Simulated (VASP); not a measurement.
# TbS (F-43m) in VASP: notebook

The runs below take TbS through single point, with LDA+U.

Everything below comes from runs of VASP 6.6.1. Logs are shortened: lines on timing, memory, paths and dates and some standing lists are left out, and cuts for length are marked.

## (1) The cell of the first run

Symmetry: F-43m, No. 216, cubic system. The conventional cell has a = 6.060 Å, b = 6.060 Å, c = 6.060 Å, α = 90.00°, β = 90.00°, γ = 90.00°. Within 3.5 Å of Tb (site symmetry -43m) lie 4 S at 2.62 Å. S (site symmetry -43m) has 4 Tb at 2.62 Å within 3.5 Å.

## (2) Single point, LDA+U, collinear spin, ferromagnetic start

INCAR reads:

```
  ALGO = Normal
  EDIFF = 1E-6
  ENCUT = 600
  GGA = CA
  GGA_COMPAT = False
  ISIF = 2
  ISMEAR = 0
  ISPIN = 2
  LASPH = True
  LCHARG = False
  LDAU = True
  LDAUJ = 0 0
  LDAUL = 3 -1
  LDAUPRINT = 1
  LDAUTYPE = 2
  LDAUU = 1 0
  LMAXMIX = 6
  LORBIT = 11
  LREAL = False
  LWAVE = False
  MAGMOM = 6.33 -0.02
  NBANDS = 24
  NELM = 200
  NUPDOWN = 6.0
  PREC = Accurate
  SIGMA = 0.05
```

KPOINTS reads:

```
k-points
0
Gamma
  5 5 5
```

POSCAR reads:

```
TbS
1.0
    0.0000000000      3.0297989800      3.0297989800
    3.0297989800      0.0000000000      3.0297989800
    3.0297989800      3.0297989800      0.0000000000
Tb S
1 1
Direct
    0.0000000000      0.0000000000      0.0000000000
    0.2500000000      0.2500000000      0.2500000000
```

Potentials or basis: VASP PAW PBE potentials, release 64 (Tb, S).

Run with:

```bash
$ cat potpaw_PBE.64/Tb/POTCAR potpaw_PBE.64/S/POTCAR > POTCAR
$ mpirun -np 1 vasp_std > vasp.out
```

OUTCAR:

```text
EDIFF = 1E-6
   ENCUT = 600
   GGA = CA
   ISIF = 2
   ISMEAR = 0
   ISPIN = 2
   LASPH = True
   LORBIT = 11
   LREAL = False
   NELM = 200
   NUPDOWN = 6.0
   PREC = Accurate

 ion  position               nearest neighbor table
   1  0.000  0.000  0.000-   2 2.62   2 2.62   2 2.62   2 2.62
   2  0.250  0.250  0.250-   1 2.62   1 2.62   1 2.62   1 2.62

  LATTYP: Found a face centered cubic cell.
 ALAT       =     6.0595979600

  Lattice vectors:

 A1 = (   0.0000000000,   3.0297989800,   3.0297989800)
 A2 = (   3.0297989800,   0.0000000000,   3.0297989800)
 A3 = (   3.0297989800,   3.0297989800,   0.0000000000)

Analysis of symmetry for initial positions (statically):
=====================================================================
 Subroutine PRICEL returns:
 Original cell was already a primitive cell.

 Routine SETGRP: Setting up the symmetry group for a
 face centered cubic supercell.

 Subroutine GETGRP returns: Found 24 space group operations
 (whereof 24 operations were pure point group operations)
 out of a pool of 48 trial point group operations.

The static configuration has the point symmetry T_d .

Analysis of symmetry for dynamics (positions and initial velocities):
=====================================================================
 Subroutine PRICEL returns:
 Original cell was already a primitive cell.

 Routine SETGRP: Setting up the symmetry group for a
 face centered cubic supercell.

 Subroutine GETGRP returns: Found 24 space group operations
 (whereof 24 operations were pure point group operations)
 out of a pool of 48 trial point group operations.

The dynamic configuration has the point symmetry T_d .

Analysis of structural, dynamic, and magnetic symmetry:
=====================================================================
 Subroutine PRICEL returns:
 Original cell was already a primitive cell.

 Routine SETGRP: Setting up the symmetry group for a
 face centered cubic supercell.

 Subroutine GETGRP returns: Found 24 space group operations
 (whereof 24 operations were pure point group operations)
 out of a pool of 48 trial point group operations.

The overall configuration has the point symmetry T_d .

 Subroutine INISYM returns: Found 24 space group operations
 (whereof 24 operations are pure point group operations),
 and found     1 'primitive' translations

----------------------------------------------------------------------------------------

                                     Primitive cell

  volume of cell :      55.6252

  direct lattice vectors                    reciprocal lattice vectors
     0.000000000  3.029798980  3.029798980    -0.165027450  0.165027450  0.165027450
     3.029798980  0.000000000  3.029798980     0.165027450 -0.165027450  0.165027450
     3.029798980  3.029798980  0.000000000     0.165027450  0.165027450 -0.165027450

  length of vectors
     4.284782809  4.284782809  4.284782809     0.285835928  0.285835928  0.285835928

  position of ions in fractional coordinates (direct lattice)
     0.000000000  0.000000000  0.000000000
     0.250000000  0.250000000  0.250000000

  ion indices of the primitive-cell ions
   primitive index   ion index
                 1           1
                 2           2

----------------------------------------------------------------------------------------

 KPOINTS: k-points

Automatic generation of k-mesh.
 Grid dimensions read from file:
 generate k-points for:    5    5    5

 Generating k-lattice:

  Cartesian coordinates                     Fractional coordinates (reciprocal lattice)
    -0.033005490  0.033005490  0.033005490     0.200000000  0.000000000  0.000000000
     0.033005490 -0.033005490  0.033005490     0.000000000  0.200000000  0.000000000
[... 56 lines left out ...]
   EMIN   =  10.00;   EMAX   =-10.00  energy-range for DOS
   EFERMI =   0.00;   METHOD = LEGACY
   ISMEAR =     0;   SIGMA  =   0.05  broadening in eV -4-tet -1-fermi 0-gaus
   EFERMI_NEDOS =   21; number of points for ismear=-14 and -15
   IALGO  =     38    algorithm
   IMIX   =      4    mixing-type and parameters
     AMIX     =   0.40;   BMIX     =  1.00
     AMIX_MAG =   1.60;   BMIX_MAG =  1.00
  volume/ion in A,a.u.               =      27.81       187.69
  Fermi-wavevector in a.u.,A,eV,Ry     =   1.254000  2.369717 21.395394  1.572517
  Thomas-Fermi vector in A             =   2.387826
   LORBIT       =     11    0 simple, 1 ext, 2 COOP (PROOUT), +10 PAW based schemes
 LDA+U is selected, type is set to LDAUTYPE =  2
   angular momentum for each species LDAUL =     3   -1
   U (eV)           for each species LDAUU =   1.0  0.0
   J (eV)           for each species LDAUJ =   0.0  0.0
   GGA     = CA    functional components
   LHFCALC =     F    Hartree Fock is set to
   AEXX    =    0.0000 exact exchange contribution
   IVDW    =     0    specifies the selected vdW correction
   LEPSILON=     F    determine dielectric tensor
   LRPA    =     F    only Hartree local field effects (RPA)
 spin polarized calculation
 Gauss-broadening in eV      SIGMA  =   0.05
  energy-cutoff  :      600.00
  volume of cell :       55.63
 maximum number of plane-waves:      1875
 NGX is ok and might be reduce to    36
   NGX = 17   NGY = 17   NGZ = 17

atom =   1  type =  1  l = 3

 onsite density matrix

spin component  1

  0.9878 -0.0000  0.0001 -0.0000 -0.0000 -0.0000 -0.0000
 -0.0000  0.9801 -0.0000 -0.0000 -0.0000  0.0000  0.0000
  0.0001 -0.0000  0.9878  0.0000  0.0000 -0.0000  0.0000
 -0.0000 -0.0000  0.0000  0.9879 -0.0000 -0.0000  0.0000
 -0.0000 -0.0000  0.0000 -0.0000  0.9878  0.0000 -0.0001
 -0.0000  0.0000 -0.0000 -0.0000  0.0000  0.9877 -0.0000
 -0.0000  0.0000  0.0000  0.0000 -0.0001 -0.0000  0.9878

spin component  2

  0.0737  0.0000  0.0515  0.0000  0.0000  0.0000 -0.0000
  0.0000  0.9143 -0.0000 -0.0000 -0.0000 -0.0000  0.0000
  0.0515 -0.0000  0.0471  0.0000 -0.0000 -0.0000 -0.0000
  0.0000 -0.0000  0.0000  0.1136 -0.0000 -0.0000 -0.0000
  0.0000 -0.0000 -0.0000 -0.0000  0.0471  0.0000 -0.0515
  0.0000 -0.0000 -0.0000 -0.0000  0.0000  0.0072  0.0000
 -0.0000  0.0000 -0.0000 -0.0000 -0.0515  0.0000  0.0737

 occupancies and eigenvectors

  o =  0.0072  v =  0.0000  0.0000  0.0000  0.0000  0.0000  0.0000  0.0000  0.0002 -0.0000 -0.0003 -0.0000 -0.0002 -1.0000 -0.0002      0.0000  0.0000  0.0000  0.0000  0.0000  0.0000  0.0000  0.0000  0.0000  0.0000  0.0000  0.0000  0.0000  0.0000
  o =  0.0072  v =  0.0000  0.0000  0.0000  0.0000  0.0000  0.0000  0.0000 -0.0072  0.0000  0.0093  0.0000  0.7905 -0.0003  0.6123      0.0000  0.0000  0.0000  0.0000  0.0000  0.0000  0.0000  0.0000  0.0000  0.0000  0.0000  0.0000  0.0000  0.0000
  o =  0.0072  v =  0.0000  0.0000  0.0000  0.0000  0.0000  0.0000  0.0000 -0.6123 -0.0000  0.7905  0.0000 -0.0093 -0.0004 -0.0072      0.0000  0.0000  0.0000  0.0000  0.0000  0.0000  0.0000  0.0000  0.0000  0.0000  0.0000  0.0000  0.0000  0.0000
  o =  0.1136  v =  0.0000  0.0000  0.0000  0.0000  0.0000  0.0000  0.0000  0.0004  0.0000  0.0003 -0.0022 -0.6124 -0.0000  0.7906      0.0000  0.0000  0.0000  0.0000  0.0000  0.0000  0.0000  0.0000  0.0000  0.0000  0.0000  0.0000  0.0000  0.0000
  o =  0.1136  v =  0.0000  0.0000  0.0000  0.0000  0.0000  0.0000  0.0000  0.7906  0.0000  0.6124 -0.0013  0.0003 -0.0000 -0.0004      0.0000  0.0000  0.0000  0.0000  0.0000  0.0000  0.0000  0.0000  0.0000  0.0000  0.0000  0.0000  0.0000  0.0000
  o =  0.1136  v =  0.0000  0.0000  0.0000  0.0000  0.0000  0.0000  0.0000  0.0010 -0.0000  0.0008  1.0000 -0.0013 -0.0000  0.0017      0.0000  0.0000  0.0000  0.0000  0.0000  0.0000  0.0000  0.0000  0.0000  0.0000  0.0000  0.0000  0.0000  0.0000
  o =  0.9143  v =  0.0000  0.0000  0.0000  0.0000  0.0000  0.0000  0.0000  0.0000 -1.0000 -0.0000 -0.0000  0.0000  0.0000  0.0000      0.0000  0.0000  0.0000  0.0000  0.0000  0.0000  0.0000  0.0000  0.0000  0.0000  0.0000  0.0000  0.0000  0.0000
  o =  0.9801  v = -0.0000  1.0000  0.0000 -0.0000  0.0000 -0.0000 -0.0000  0.0000  0.0000  0.0000  0.0000  0.0000  0.0000  0.0000      0.0000  0.0000  0.0000  0.0000  0.0000  0.0000  0.0000  0.0000  0.0000  0.0000  0.0000  0.0000  0.0000  0.0000
  o =  0.9877  v =  0.0001 -0.0000 -0.0001 -0.0000 -0.0023 -1.0000 -0.0018  0.0000  0.0000  0.0000  0.0000  0.0000  0.0000  0.0000      0.0000  0.0000  0.0000  0.0000  0.0000  0.0000  0.0000  0.0000  0.0000  0.0000  0.0000  0.0000  0.0000  0.0000
  o =  0.9877  v =  0.0021 -0.0000 -0.0027 -0.0000  0.7906 -0.0030  0.6124  0.0000  0.0000  0.0000  0.0000  0.0000  0.0000  0.0000      0.0000  0.0000  0.0000  0.0000  0.0000  0.0000  0.0000  0.0000  0.0000  0.0000  0.0000  0.0000  0.0000  0.0000
  o =  0.9877  v = -0.6124 -0.0000  0.7906 -0.0000  0.0027 -0.0001  0.0021  0.0000  0.0000  0.0000  0.0000  0.0000  0.0000  0.0000      0.0000  0.0000  0.0000  0.0000  0.0000  0.0000  0.0000  0.0000  0.0000  0.0000  0.0000  0.0000  0.0000  0.0000
  o =  0.9879  v = -0.0066 -0.0000 -0.0051  0.0245  0.6122  0.0000 -0.7903  0.0000  0.0000  0.0000  0.0000  0.0000  0.0000  0.0000      0.0000  0.0000  0.0000  0.0000  0.0000  0.0000  0.0000  0.0000  0.0000  0.0000  0.0000  0.0000  0.0000  0.0000
  o =  0.9879  v =  0.7905 -0.0000  0.6124  0.0007  0.0051 -0.0000 -0.0066  0.0000  0.0000  0.0000  0.0000  0.0000  0.0000  0.0000      0.0000  0.0000  0.0000  0.0000  0.0000  0.0000  0.0000  0.0000  0.0000  0.0000  0.0000  0.0000  0.0000  0.0000
  o =  0.9879  v = -0.0004  0.0000 -0.0003  0.9997 -0.0150 -0.0000  0.0194  0.0000  0.0000  0.0000  0.0000  0.0000  0.0000  0.0000      0.0000  0.0000  0.0000  0.0000  0.0000  0.0000  0.0000  0.0000  0.0000  0.0000  0.0000  0.0000  0.0000  0.0000

 number of electron      25.0000005 magnetization       6.0000051

 Free energy of the ion-electron system (eV)
  ---------------------------------------------------
  ext. energy  EPLUGINS =         0.00000000
  ---------------------------------------------------
  free energy    TOTEN  =       -17.33676909 eV

  energy without entropy =      -17.32423370  energy(sigma->0) =      -17.33050139

 E-fermi :   3.6863     XC(G=0):  -9.6382

 val. band max:        3.8542416249   @ k =   0.4000   0.2000   0.0000
 cond. band min:       3.6875147993   @ k =  -0.4000   0.4000   0.2000
 fundamental gap:     -0.1667268256
 Fermi energy:         3.8856005314

 spin component 1

 k-point     1 :       0.0000    0.0000    0.0000
  band No.  band energies     occupation
      1     -42.4719      1.00000
      2     -19.3173      1.00000
      3     -19.3173      1.00000
      4     -19.3173      1.00000
      5     -10.3604      1.00000
      6      -1.4658      1.00000
[... 259 lines left out ...]
     23      11.6070      0.00000
     24      12.4891      0.00000
 Fermi energy:         3.6862648741

 spin component 2

 k-point     1 :       0.0000    0.0000    0.0000
  band No.  band energies     occupation
      1     -40.1194      1.00000
      2     -17.5872      1.00000
      3     -17.5872      1.00000
      4     -17.5872      1.00000
      5     -10.2991      1.00000
      6      -0.8193      1.00000
[... 259 lines left out ...]
     23      12.1687      0.00000
     24      12.9639      0.00000

------------------------ aborting loop because EDIFF is reached ----------------------------------------

  FORCE on cell =-STRESS in cart. coord.  units (eV):
  Direction    XX          YY          ZZ          XY          YZ          ZX
  --------------------------------------------------------------------------------------
  -------------------------------------------------------------------------------------
  Total        0.0222073      0.0222073      0.0222073      0.0000000      0.0000000      0.0000000
  in kB        0.6396383      0.6396383      0.6396383      0.0000000      0.0000000      0.0000000
  external PRESSURE =       0.6396383 kB  Pullay stress =       0.0000000 kB

 VOLUME and BASIS-vectors are now :
 -----------------------------------------------------------------------------
  energy-cutoff  :      600.00
  volume of cell :       55.63
      direct lattice vectors                 reciprocal lattice vectors
     0.000000000  3.029798980  3.029798980    -0.165027450  0.165027450  0.165027450
     3.029798980  0.000000000  3.029798980     0.165027450 -0.165027450  0.165027450
     3.029798980  3.029798980  0.000000000     0.165027450  0.165027450 -0.165027450

 POSITION                                       TOTAL-FORCE (eV/Angst)
 -----------------------------------------------------------------------------------
      0.00000      0.00000      0.00000         0.000000     -0.000000     -0.000000
      1.51490      1.51490      1.51490        -0.000000      0.000000      0.000000
 -----------------------------------------------------------------------------------
    total drift:                               -0.000000     -0.000000     -0.000000

  FREE ENERGIE OF THE ION-ELECTRON SYSTEM (eV)
  ---------------------------------------------------
  free  energy   TOTEN  =       -17.3367690859 eV

  energy  without entropy=      -17.3242337031  energy(sigma->0) =      -17.33050139

 total charge

# of ion       s       p       d       f       tot
--------------------------------------------------
    1        2.034   5.628   0.518   8.174  16.354
    2        1.316   2.455   0.000   0.000   3.771
--------------------------------------------------
tot          3.349   8.083   0.518   8.174  20.124

 magnetization (x)

# of ion       s       p       d       f       tot
--------------------------------------------------
    1       -0.002  -0.040   0.109   5.628   5.696
    2       -0.004  -0.024   0.000   0.000  -0.028
--------------------------------------------------
tot         -0.006  -0.063   0.109   5.628   5.668
```

It took 86 s on 1 thread of Intel Xeon (Emerald Rapids), shared host; peak memory 0.21 GiB.

Results:

```yaml
Free_energy: -17.3368 eV
Pressure: 0.1 GPa
Net_moment: 6.00 μB per cell
Site_moments: Tb +5.70; S -0.03 μB
Valence_electrons_inside_the_program's_atomic_spheres: Tb 16.35; S 3.77
```

Eigenvalues of the final occupation matrices:
| site | spin | trace | eigenvalues |
| --- | --- | --- | --- |
| site 1 f | 1 | 6.91 | 0.98 0.99 0.99 0.99 0.99 0.99 0.99 |
| site 1 f | 2 | 1.28 | 0.01 0.01 0.01 0.11 0.11 0.11 0.91 |

Caveat: the magnetic or orbital state may not be the lowest; the PAW data sets were made with another functional, which shifts forces and pressure a little; spin-orbit coupling is left out, which moves the levels of the heavy elements; the total moment is fixed, so each spin has its own Fermi level and the state may be an excited one. The state reached can hang on the start; a lower one may exist.

## (3) Single point, LDA+U, collinear spin

INCAR reads:

```
SYSTEM = TbS
PREC = Accurate
ENCUT = 600
EDIFF = 1E-6
ISMEAR = 0
SIGMA = 0.05
LREAL = .False.
LASPH = .True.
NELM = 200
ALGO = Normal
ISIF = 2
LWAVE = .False.
LCHARG = .False.
ISPIN = 2
MAGMOM = 6.14 -0.04
LORBIT = 11
NUPDOWN = 5.4
LMAXMIX = 6
LDAU = .True.
LDAUTYPE = 2
LDAUL = 3 -1
LDAUU = 1 0
LDAUJ = 0 0
LDAUPRINT = 1
GGA = CA
NBANDS = 24
GGA_COMPAT = .False.
```

KPOINTS reads:

```
Automatic mesh
0
Gamma
  5 5 5
  0 0 0
```

POSCAR is that of step 2.

Potentials or basis: VASP PAW PBE potentials, release 64 (Tb, S).

Run with:

```bash
$ cat potpaw_PBE.64/Tb/POTCAR potpaw_PBE.64/S/POTCAR > POTCAR
$ mpirun -np 1 vasp_std > vasp.out
```

Wall time 63 s (1 thread of Intel Xeon (Emerald Rapids), shared host); peak memory 0.2 GiB.

It converged, with:

```yaml
Free_energy: -17.3300 eV
Pressure: 0.4 GPa
Net_moment: 5.40 μB per cell
Site_moments: Tb +5.50; S -0.02 μB
Valence_electrons_inside_the_program's_atomic_spheres: Tb 16.37; S 3.77
```

Eigenvalues of the final occupation matrices:
```
    site  spin  trace                         eigenvalues
site 1 f     1   6.90  0.98 0.99 0.99 0.99 0.99 0.99 0.99
site 1 f     2   1.32  0.01 0.01 0.01 0.13 0.13 0.13 0.89
```

Caveat: the magnetic or orbital state may not be the lowest; the PAW data sets were made with another functional, which shifts forces and pressure a little; spin-orbit coupling is left out, which moves the levels of the heavy elements; the total moment is fixed, so each spin has its own Fermi level and the state may be an excited one.

## (4) Single point, LDA+U, collinear spin, ferromagnetic start

INCAR reads:

```
ALGO = Normal
EDIFF = 1E-6
ENCUT = 600
GGA = CA
GGA_COMPAT = False
ISIF = 2
ISMEAR = 0
ISPIN = 2
LASPH = True
LCHARG = True
LDAU = True
LDAUJ = 0 0
LDAUL = 3 -1
LDAUPRINT = 1
LDAUTYPE = 2
LDAUU = 1 0
LELF = True
LMAXMIX = 6
LORBIT = 11
LREAL = False
LVHAR = True
LWAVE = False
MAGMOM = 5.67 -0.03
NBANDS = 24
NELM = 200
PREC = Accurate
SIGMA = 0.05
```

KPOINTS reads:

```
k-points
0
Gamma
  5 5 5
```

POSCAR is that of step 3.

Run with:

```bash
$ cat potpaw_PBE.64/Tb/POTCAR potpaw_PBE.64/S/POTCAR > POTCAR
$ mpirun -np 1 vasp_std > vasp.out
```

Run time: 58 s. Hardware: 1 thread of Intel Xeon (Emerald Rapids), shared host; peak memory 0.2 GiB.

It converged, with:

| Quantity | Value |
| --- | --- |
| Free energy | -17.3626 eV |
| Pressure | 0.4 GPa |
| Net moment | 5.69 μB per cell |
| Site moments | Tb +5.60; S -0.02 μB |
| Valence electrons inside the program's atomic spheres | Tb 16.36; S 3.77 |

Levels at points of the mesh, in eV from the Fermi level:
Spin up:
```csv
k point,band 11,band 12,band 13,band 14,band 15,band 16,band 17,band 18,band 19,band 20
"(0.00, 0.00, 0.00)",-4.70,-4.28,-4.28,-4.28,-3.97,-0.15,1.46,1.46,4.88,4.88
```
Spin down:
```
           k point  band 6  band 7  band 8  band 9  band 10  band 11  band 12  band 13  band 14  band 15
(0.00, 0.00, 0.00)   -4.59   -4.59   -4.59   -1.13     0.11     0.11     0.11     0.44     0.51     0.51
```

Eigenvalues of the final occupation matrices:
```
    site  spin  trace                         eigenvalues
site 1 f     1   6.91  0.98 0.99 0.99 0.99 0.99 0.99 0.99
site 1 f     2   1.29  0.01 0.01 0.01 0.12 0.12 0.12 0.91
```

Caveat: the magnetic or orbital state may not be the lowest; the PAW data sets were made with another functional, which shifts forces and pressure a little; spin-orbit coupling is left out, which moves the levels of the heavy elements. The state reached can hang on the start; a lower one may exist.

(Continued in part 2 of 2.)
